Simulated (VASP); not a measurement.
Level of theory: r2SCAN+rVV10, VASP's PBE PAW potentials (set 64) (plane waves; VASP 6.6.1).

VASP input:

POSCAR:
```
BaTiO3
1
    3.9636943683     0.0000000000     0.0000000000
    0.0000000000     3.9636943683    -0.0000000000
    0.0000000000    -0.0000000000     4.0928419447
Ba Ti O
1 1 3
Direct
  0.0000000000   0.0000000000   0.0036934531
  0.5000000000   0.5000000000   0.4873257258
  0.5000000000   0.5000000000   0.0404622396
  0.0000000000   0.5000000000   0.5267592908
  0.5000000000   0.0000000000   0.5267592908
```

### KPOINTS
```
Regular mesh
0
Gamma
 5 5 5
```

### INCAR
```
SYSTEM  =  BaTiO3
PREC  =  Accurate; ENCUT  =  520; LREAL  =  .FALSE.
LASPH  =  .TRUE.
EDIFF  =  1E-6; NELM  =  100; ALGO  =  Normal
LMAXMIX  =  4; LMIXTAU  =  .TRUE.
ISMEAR  =  0; SIGMA  =  0.05
METAGGA  =  R2SCAN; LUSE_VDW  =  .TRUE.; BPARAM  =  11.95
CPARAM  =  0.0093
IBRION  =  2; NSW  =  60; ISIF  =  3
EDIFFG  =  -0.02
LWAVE  =  .FALSE.; LCHARG  =  .FALSE.
```

POTCAR, in this order: Ba_sv Ti_sv O (PBE.64 set). Program: vasp_std.

Output of the run:

### OUTCAR
```
 ion  position               nearest neighbor table
   1  0.000  0.000  0.004-   4 2.78   5 2.78   4 2.78   5 2.78   3 2.81   3 2.81   3 2.81   3 2.81
                             5 2.92   4 2.92   5 2.92   4 2.92   2 3.43   2 3.43   2 3.43   2 3.43
   2  0.500  0.500  0.487-   3 1.83   4 1.99   5 1.99   5 1.99   4 1.99   3 2.26   1 3.43   1 3.43
                             1 3.43   1 3.43   1 3.51   1 3.51   1 3.51   1 3.51
   3  0.500  0.500  0.040-   2 1.83   2 2.26   1 2.81   1 2.81   1 2.81   1 2.81
   4  0.000  0.500  0.527-   2 1.99   2 1.99   1 2.78   1 2.78   1 2.92   1 2.92
   5  0.500  0.000  0.527-   2 1.99   2 1.99   1 2.78   1 2.78   1 2.92   1 2.92
  LATTYP: Found a simple tetragonal cell.
 ALAT       =     3.9636943683
 C/A-ratio  =     1.0325826273
 Subroutine PRICEL returns:
 Original cell was already a primitive cell.
 Subroutine GETGRP returns: Found  8 space group operations
The static configuration has the point symmetry C_4v.
The dynamic configuration has the point symmetry C_4v.
 Subroutine INISYM returns: Found  8 space group operations
 Subroutine IBZKPT returns following result:
 Found     18 irreducible k-points:

 Following reciprocal coordinates:
            Coordinates               Weight
  0.000000  0.000000  0.000000      1.000000
  0.200000  0.000000  0.000000      4.000000
  0.400000  0.000000  0.000000      4.000000
...
```

**OSZICAR**
```
...
DAV:   6    -0.739441349775E+02    0.22084E+02   -0.50465E+01  1336   0.812E+01    0.749E+00
DAV:   7    -0.725280227482E+02    0.14161E+01   -0.52155E+00  1008   0.157E+01    0.459E+00
DAV:   8    -0.756182471180E+02   -0.30902E+01   -0.18335E+00  1056   0.118E+01    0.213E+00
DAV:   9    -0.730009023104E+02    0.26173E+01   -0.14214E+00   912   0.941E+00    0.102E+00
DAV:  10    -0.733359264954E+02   -0.33502E+00   -0.33860E-01  1032   0.477E+00    0.558E-01
DAV:  11    -0.731718458101E+02    0.16408E+00   -0.84830E-02  1000   0.268E+00    0.306E-01
DAV:  12    -0.733301922466E+02   -0.15835E+00   -0.77487E-02   928   0.251E+00    0.113E-01
DAV:  13    -0.733389161956E+02   -0.87239E-02   -0.51924E-03  1104   0.709E-01    0.762E-02
DAV:  14    -0.733380169252E+02    0.89927E-03   -0.18304E-03   952   0.449E-01    0.388E-02
DAV:  15    -0.733394462625E+02   -0.14293E-02   -0.52667E-04   912   0.256E-01    0.311E-02
DAV:  16    -0.733396168514E+02   -0.17059E-03   -0.16200E-04  1208   0.107E-01    0.126E-02
DAV:  17    -0.733396451252E+02   -0.28274E-04   -0.33628E-05  1064   0.573E-02    0.123E-02
DAV:  18    -0.733396290355E+02    0.16090E-04   -0.97357E-06   960   0.343E-02    0.644E-03
DAV:  19    -0.733396425857E+02   -0.13550E-04   -0.10941E-05   896   0.359E-02    0.586E-03
DAV:  20    -0.733396441322E+02   -0.15465E-05   -0.13971E-06   472   0.119E-02    0.228E-03
DAV:  21    -0.733396444243E+02   -0.29210E-06   -0.32667E-07   488   0.585E-03
   1 F= -.73339644E+02 E0= -.73339644E+02  d E =-.733396E+02
       N       E                     dE             d eps       ncg     rms          rms(c)
DAV:   1    -0.734314606891E+02   -0.91817E-01   -0.39253E+00  1008   0.232E+01    0.276E+00
DAV:   2    -0.733507470486E+02    0.80714E-01   -0.39802E-01  1024   0.582E+00    0.111E+00
DAV:   3    -0.733367206360E+02    0.14026E-01   -0.12556E-01  1048   0.233E+00    0.222E-01
DAV:   4    -0.733358407554E+02    0.87988E-03   -0.19296E-02  1064   0.102E+00    0.157E-01
DAV:   5    -0.733368574738E+02   -0.10167E-02   -0.25952E-03  1416   0.423E-01    0.946E-02
DAV:   6    -0.733375893924E+02   -0.73192E-03   -0.25590E-03  1240   0.237E-01    0.104E-01
DAV:   7    -0.733376439532E+02   -0.54561E-04   -0.28460E-04  1016   0.162E-01    0.316E-02
DAV:   8    -0.733377229400E+02   -0.78987E-04   -0.15798E-04  1064   0.119E-01    0.126E-02
DAV:   9    -0.733377414792E+02   -0.18539E-04   -0.55167E-05  1136   0.634E-02    0.106E-02
DAV:  10    -0.733377432377E+02   -0.17586E-05   -0.87705E-06  1192   0.306E-02    0.308E-03
DAV:  11    -0.733377428706E+02    0.36717E-06   -0.16129E-06   608   0.131E-02
   2 F= -.73337743E+02 E0= -.73337743E+02  d E =0.190155E-02
       N       E                     dE             d eps       ncg     rms          rms(c)
DAV:   1    -0.733726990153E+02   -0.34956E-01   -0.11911E+00  1000   0.127E+01    0.153E+00
DAV:   2    -0.733476253147E+02    0.25074E-01   -0.11946E-01  1032   0.317E+00    0.612E-01
DAV:   3    -0.733434302374E+02    0.41951E-02   -0.37075E-02  1112   0.133E+00    0.128E-01
DAV:   4    -0.733430890828E+02    0.34115E-03   -0.44279E-03  1144   0.513E-01    0.627E-02
DAV:   5    -0.733432641123E+02   -0.17503E-03   -0.21230E-03  1496   0.358E-01    0.675E-02
DAV:   6    -0.733436271935E+02   -0.36308E-03   -0.43330E-04  1072   0.159E-01    0.581E-02
DAV:   7    -0.733436569804E+02   -0.29787E-04   -0.13450E-04  1072   0.115E-01    0.225E-02
DAV:   8    -0.733437134332E+02   -0.56453E-04   -0.78285E-05  1088   0.844E-02    0.990E-03
DAV:   9    -0.733437282418E+02   -0.14809E-04   -0.23108E-05  1240   0.418E-02    0.375E-03
DAV:  10    -0.733437313000E+02   -0.30582E-05   -0.27113E-06   896   0.164E-02    0.119E-03
DAV:  11    -0.733437315376E+02   -0.23759E-06   -0.44403E-07   456   0.618E-03
   3 F= -.73343732E+02 E0= -.73343732E+02  d E =-.408711E-02
       N       E                     dE             d eps       ncg     rms          rms(c)
DAV:   1    -0.733441968533E+02   -0.46555E-03   -0.12843E-01   864   0.331E+00    0.134E-01
DAV:   2    -0.733443959680E+02   -0.19911E-03   -0.48694E-03   912   0.552E-01    0.802E-02
DAV:   3    -0.733442633876E+02    0.13258E-03   -0.53839E-04  1168   0.212E-01    0.297E-02
DAV:   4    -0.733442943254E+02   -0.30938E-04   -0.12276E-04  1032   0.105E-01    0.103E-02
DAV:   5    -0.733442882362E+02    0.60892E-05   -0.37761E-05   960   0.725E-02    0.438E-03
DAV:   6    -0.733443046346E+02   -0.16398E-04   -0.21154E-05   872   0.488E-02    0.309E-03
DAV:   7    -0.733443075802E+02   -0.29456E-05   -0.33937E-06   792   0.180E-02    0.147E-03
DAV:   8    -0.733443079289E+02   -0.34869E-06   -0.85062E-07   456   0.919E-03
   4 F= -.73344308E+02 E0= -.73344308E+02  d E =-.576391E-03
       N       E                     dE             d eps       ncg     rms          rms(c)
DAV:   1    -0.733443850945E+02   -0.77514E-04   -0.17306E-01   864   0.384E+00    0.156E-01
DAV:   2    -0.733446591039E+02   -0.27401E-03   -0.65689E-03   920   0.642E-01    0.932E-02
DAV:   3    -0.733444826855E+02    0.17642E-03   -0.71665E-04  1152   0.246E-01    0.345E-02
DAV:   4    -0.733445220322E+02   -0.39347E-04   -0.16288E-04  1032   0.122E-01    0.120E-02
DAV:   5    -0.733445144636E+02    0.75686E-05   -0.50054E-05   984   0.834E-02    0.526E-03
DAV:   6    -0.733445369935E+02   -0.22530E-04   -0.25465E-05   880   0.535E-02    0.358E-03
DAV:   7    -0.733445397370E+02   -0.27435E-05   -0.38301E-06   800   0.185E-02    0.184E-03
DAV:   8    -0.733445402060E+02   -0.46898E-06   -0.10143E-06   464   0.995E-03
   5 F= -.73344540E+02 E0= -.73344540E+02  d E =-.808668E-03
       N       E                     dE             d eps       ncg     rms          rms(c)
DAV:   1    -0.733442005527E+02    0.33918E-03   -0.19616E-01  1000   0.530E+00    0.173E-01
DAV:   2    -0.733450376755E+02   -0.83712E-03   -0.14376E-02   944   0.974E-01    0.105E-01
DAV:   3    -0.733449332803E+02    0.10440E-03   -0.98834E-04  1184   0.275E-01    0.496E-02
DAV:   4    -0.733449287874E+02    0.44928E-05   -0.19559E-04  1232   0.129E-01    0.285E-02
DAV:   5    -0.733449312715E+02   -0.24841E-05   -0.19575E-05  1128   0.403E-02    0.143E-02
DAV:   6    -0.733449340415E+02   -0.27700E-05   -0.74326E-06  1216   0.198E-02    0.544E-03
DAV:   7    -0.733449339916E+02    0.49878E-07   -0.34447E-06   768   0.208E-02
   6 F= -.73344934E+02 E0= -.73344934E+02  d E =-.393786E-03
       N       E                     dE             d eps       ncg     rms          rms(c)
DAV:   1    -0.733445578715E+02    0.37617E-03   -0.12424E-01  1000   0.422E+00    0.137E-01
DAV:   2    -0.733450920586E+02   -0.53419E-03   -0.90957E-03   944   0.774E-01    0.830E-02
DAV:   3    -0.733450253805E+02    0.66678E-04   -0.63209E-04  1200   0.219E-01    0.392E-02
DAV:   4    -0.733450229828E+02    0.23977E-05   -0.12400E-04  1240   0.102E-01    0.226E-02
DAV:   5    -0.733450245616E+02   -0.15788E-05   -0.12088E-05  1120   0.313E-02    0.114E-02
DAV:   6    -0.733450266061E+02   -0.20445E-05   -0.47143E-06  1096   0.164E-02    0.420E-03
DAV:   7    -0.733450267105E+02   -0.10444E-06   -0.23158E-06   576   0.173E-02
   7 F= -.73345027E+02 E0= -.73345027E+02  d E =-.486505E-03
       N       E                     dE             d eps       ncg     rms          rms(c)
DAV:   1    -0.733453800988E+02   -0.35349E-03   -0.77941E-02   864   0.229E+00    0.131E-01
DAV:   2    -0.733452624838E+02    0.11762E-03   -0.27118E-03   960   0.404E-01    0.783E-02
DAV:   3    -0.733451851599E+02    0.77324E-04   -0.43240E-04  1064   0.166E-01    0.340E-02
DAV:   4    -0.733451763855E+02    0.87744E-05   -0.91586E-05  1312   0.861E-02    0.165E-02
DAV:   5    -0.733451758847E+02    0.50088E-06   -0.11472E-05  1040   0.315E-02    0.589E-03
DAV:   6    -0.733451774792E+02   -0.15945E-05   -0.36180E-06   824   0.189E-02    0.290E-03
DAV:   7    -0.733451781621E+02   -0.68287E-06   -0.71333E-07   464   0.836E-03
   8 F= -.73345178E+02 E0= -.73345178E+02  d E =-.151452E-03
```

File OUTCAR:
```
------------------------ aborting loop because EDIFF is reached ----------------------------------------
  FORCE on cell =-STRESS in cart. coord.  units (eV):
  Direction    XX          YY          ZZ          XY          YZ          ZX
  --------------------------------------------------------------------------------------
  Total        0.0225826      0.0225826     -0.0342504      0.0000000      0.0000000      0.0000000
  in kB        0.5587968      0.5587968     -0.8475112      0.0000000      0.0000000      0.0000000
  external PRESSURE =       0.0900275 kB  Pullay stress =       0.0000000 kB
  volume of cell :       64.75
      direct lattice vectors                 reciprocal lattice vectors
     3.981589557  0.000000000  0.000000000     0.251155973  0.000000000  0.000000000
     0.000000000  3.981589557 -0.000000000     0.000000000  0.251155973 -0.000000000
     0.000000000  0.000000000  4.084306977     0.000000000  0.000000000  0.244839579
 POSITION                                       TOTAL-FORCE (eV/Angst)
 -----------------------------------------------------------------------------------
      0.00000      0.00000      0.03147         0.000000     -0.000000     -0.006918
      1.99079      1.99079      2.00319         0.000000      0.000000      0.001757
      1.99079      1.99079      0.15610         0.000000     -0.000000     -0.011643
      3.98159      1.99079      2.14143         0.000000      0.000000      0.008402
      1.99079      0.00000      2.14143         0.000000      0.000000      0.008402
 -----------------------------------------------------------------------------------
    total drift:                                0.000000      0.000000      0.002241
  FREE ENERGIE OF THE ION-ELECTRON SYSTEM (eV)
  ---------------------------------------------------
  free  energy   TOTEN  =       -73.3451781621 eV

  energy  without entropy=      -73.3451781621  energy(sigma->0) =      -73.34517816

 reached required accuracy - stopping structural energy minimisation
```
(Selected blocks of OUTCAR.)

**CONTCAR**
```
BaTiO3
   1.00000000000000
     3.9815895568046438    0.0000000000000000    0.0000000000000000
     0.0000000000000000    3.9815895568046438   -0.0000000000000000
     0.0000000000000000    0.0000000000000000    4.0843069773959968
  Ba              Ti              O
     1     1     3
Direct
     0.0000000000000000    0.0000000000000000    0.0077057215255407
     0.5000000000000000    0.5000000000000000    0.4904599982087238
     0.5000000000000000    0.5000000000000000    0.0382185479973181
     1.0000000000000000    0.5000000000000000    0.5243078661842064
     0.5000000000000000    0.0000000000000000    0.5243078661842064
```

**OUTCAR**
```
 val. band max:        3.3684978501   @ k =   0.4000   0.4000   0.2000

 cond. band min:       5.7414847847   @ k =   0.0000   0.0000   0.0000


 Fermi energy:         3.5919800109

 k-point     1 :       0.0000    0.0000    0.0000
  band No.  band energies     occupation
      1     -55.2518      2.00000
      2     -30.4887      2.00000
      3     -30.4101      2.00000
      4     -30.4101      2.00000
      5     -22.0604      2.00000
      6     -14.3943      2.00000
      7     -13.8152      2.00000
      8     -13.7267      2.00000
      9      -6.8387      2.00000
     10      -6.7940      2.00000
     11      -6.7940      2.00000
     12       1.0352      2.00000
     13       1.1080      2.00000
     14       1.1080      2.00000
     15       2.0955      2.00000
     16       2.0955      2.00000
     17       2.2929      2.00000
     18       2.9859      2.00000
     19       3.1235      2.00000
     20       3.1235      2.00000
     21       5.7415      0.00000
     22       6.1000      0.00000
     23       6.1000      0.00000
     24       7.8824      0.00000

 k-point     2 :       0.2000    0.0000    0.0000
  band No.  band energies     occupation
      1     -55.2513      2.00000
      2     -30.4879      2.00000
      3     -30.4316      2.00000
      4     -30.4094      2.00000
      5     -22.0158      2.00000
      6     -14.4309      2.00000
      7     -13.7896      2.00000
      8     -13.6749      2.00000
      9      -6.7816      2.00000
     10      -6.7323      2.00000
     11      -6.6764      2.00000
     12       0.4760      2.00000
     13       0.9462      2.00000
     14       1.0091      2.00000
     15       1.6393      2.00000
     16       1.8295      2.00000
     17       2.0824      2.00000
     18       2.4387      2.00000
     19       2.7887      2.00000
     20       2.8928      2.00000
     21       6.1226      0.00000
     22       6.4243      0.00000
     23       6.4709      0.00000
     24       7.9802      0.00000
...
```

Unless said otherwise, spin-orbit coupling is left out, though it shifts the bands of the heavy elements here.

The structure comes from a measured BaTiO3 entry (P4mm) of the Crystallography Open Database, whose conditions weren't checked. This run relaxes it. Symmetry was kept, so distortions that lower it aren't found. The start is the result of an earlier pass. The band edges are only those on the 5×5×5 mesh, which misses the zone boundary, where the valence band of BaTiO3 peaks, so the gap between them is too wide.
